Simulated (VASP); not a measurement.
Set up this calculation in VASP 6.6.1, as the native input.

```yaml
Task: single point
Functional: PBEsol
Potentials_or_basis: VASP PAW PBE potentials, release 64 (La, Bi_d)
Cutoff: 520 eV
k_mesh: 6 × 6 × 2
Occupations: fermi-dirac, width 0.02 eV
Spin: no spin polarisation
Dipole_correction: no
Further_INCAR_settings: ALGO = Normal; EDIFF = 1e-07; NBANDS = 34
```

The structure of LaBi lies in POSCAR:

```
LaBi
1.0
    4.6545493818      0.0000000000      0.0000000000
   -2.3272746909      4.0309580078      0.0000000000
    0.0000000000      0.0000000000      8.1404882729
La Bi
2 2
Direct
    0.0000000000      0.0000000000      0.0000000000
    0.0000000000      0.0000000000      0.5000000000
    0.3333333333      0.6666666667      0.2500000000
    0.6666666667      0.3333333333      0.7500000000
```

The input as run:

INCAR

```
PREC = Accurate
ENCUT = 520
EDIFF = 1E-7
ISMEAR = -1
SIGMA = 0.02
LREAL = False
LASPH = True
NELM = 60
ALGO = Normal
ISIF = 2
LWAVE = False
LCHARG = False
GGA = PS
NBANDS = 34
```

KPOINTS

```
Automatic mesh
0
Gamma
  6 6 2
```

Potentials or basis: VASP PAW PBE potentials, release 64 (La, Bi_d).

Command:

```console
$ cat potpaw_PBE.64/La/POTCAR potpaw_PBE.64/Bi_d/POTCAR > POTCAR
$ mpirun -np 1 vasp_std > vasp.out
```

It gave:

The pressure is -2.1 GPa and the band gap on the k mesh is zero (band 26 reaches 6.44 eV, above the bottom of band 27 at 6.04 eV).

Caveat: the k points lie up to 0.39 Å⁻¹ apart; the PAW data sets were made with another functional, which shifts forces and pressure a little; spin-orbit coupling is left out, which moves the levels of the heavy elements.

It took 56 s on 1 thread of Intel(R) Xeon(R) 6975P-C (Granite Rapids), with other jobs on the host, peak memory 0.3 GiB.
